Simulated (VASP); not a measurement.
A convergence study with VASP on GaP (zinc blende): a few settings are varied, all else stays as given below, so the limit is that of these other settings.

```xyz
2
Lattice="0.0000 2.7250 2.7250 2.7250 0.0000 2.7250 2.7250 2.7250 0.0000" Properties=species:S:1:pos:R:3 pbc="T T T"
Ga     0.0000     0.0000     0.0000
P      1.3625     1.3625     1.3625
```

Method: PBE GGA, VASP's PBE PAW potentials (set 64) (plane waves; VASP). The last row used: 550 eV cut-off, 15×15×15 Γ-centred mesh, second-order Methfessel-Paxton smearing of 0.40 eV, potentials Ga_d P.

Gaps are read on the run's mesh, which can miss a band edge.

| setting | E (eV/atom) | pressure (GPa) | gap on the mesh (eV) | irreducible k-points |
|---|---|---|---|---|
| ISMEAR = -1, SIGMA = 0.01, 4×4×4 mesh | -4.4879 | 2.92 | 1.628 | 8 |
| ISMEAR = -1, SIGMA = 0.2, 4×4×4 mesh | (withheld) | (withheld) | (withheld) | 8 |
| ISMEAR = 0, SIGMA = 0.01, 4×4×4 mesh | -4.4879 | 2.92 | 1.628 | 8 |
| ISMEAR = 0, SIGMA = 0.2, 4×4×4 mesh | -4.4879 | 2.92 | 1.628 | 8 |
| ISMEAR = 1, SIGMA = 0.01, 4×4×4 mesh | -4.4879 | 2.92 | 1.628 | 8 |
| ISMEAR = 1, SIGMA = 0.2, 4×4×4 mesh | -4.4877 | 2.92 | 1.628 | 8 |
| ISMEAR = 2, SIGMA = 0.01, 4×4×4 mesh | -4.4879 | 2.92 | 1.628 | 8 |
| ISMEAR = 2, SIGMA = 0.2, 4×4×4 mesh | -4.4877 | 2.92 | 1.628 | 8 |
| ISMEAR = -1, SIGMA = 0.05, 9×9×9 mesh | -4.5587 | 2.50 | 1.598 | 35 |
| ISMEAR = -1, SIGMA = 0.2, 9×9×9 mesh | -4.5582 | 2.50 | 1.598 | 35 |
| ISMEAR = 0, SIGMA = 0.05, 9×9×9 mesh | -4.5587 | 2.50 | 1.598 | 35 |
| ISMEAR = 0, SIGMA = 0.2, 9×9×9 mesh | -4.5587 | 2.50 | 1.598 | 35 |
| ISMEAR = 1, SIGMA = 0.05, 9×9×9 mesh | -4.5587 | 2.50 | 1.598 | 35 |
| ISMEAR = 1, SIGMA = 0.2, 9×9×9 mesh | -4.5587 | 2.50 | 1.598 | 35 |
| ISMEAR = 2, SIGMA = 0.05, 9×9×9 mesh | -4.5587 | 2.50 | 1.598 | 35 |
| ISMEAR = 2, SIGMA = 0.2, 9×9×9 mesh | -4.5587 | 2.50 | 1.598 | 35 |
| ISMEAR = -1, SIGMA = 0.05, 15×15×15 mesh | -4.5592 | 2.50 | 1.605 | 120 |
| ISMEAR = -1, SIGMA = 0.4, 15×15×15 mesh | -4.5463 | 2.64 | 1.611 | 120 |
| ISMEAR = 0, SIGMA = 0.05, 15×15×15 mesh | -4.5592 | 2.50 | 1.605 | 120 |
| ISMEAR = 0, SIGMA = 0.4, 15×15×15 mesh | -4.5592 | 2.50 | 1.605 | 120 |
| ISMEAR = 1, SIGMA = 0.05, 15×15×15 mesh | -4.5592 | 2.50 | 1.605 | 120 |
| ISMEAR = 1, SIGMA = 0.4, 15×15×15 mesh | -4.5592 | (withheld) | 1.605 | 120 |
| ISMEAR = 2, SIGMA = 0.05, 15×15×15 mesh | -4.5592 | 2.50 | 1.605 | 120 |
| ISMEAR = 2, SIGMA = 0.4, 15×15×15 mesh | -4.5591 | 2.50 | 1.605 | 120 |

Problem. Some entries are withheld; supply them.

Solution. 
- ISMEAR = 1, SIGMA = 0.4, 15×15×15 mesh, pressure (GPa): 2.49
- ISMEAR = -1, SIGMA = 0.2, 4×4×4 mesh, E (eV/atom): -4.4868
- ISMEAR = -1, SIGMA = 0.2, 4×4×4 mesh, pressure (GPa): 2.94
- ISMEAR = -1, SIGMA = 0.2, 4×4×4 mesh, gap on the mesh (eV): 1.629

Left out are rungs that failed or repeat a setting and relaxations that didn't move; long series are thinned to 24 rows.

The compound is GaP in the zinc blende structure. The cell was not relaxed at this level.
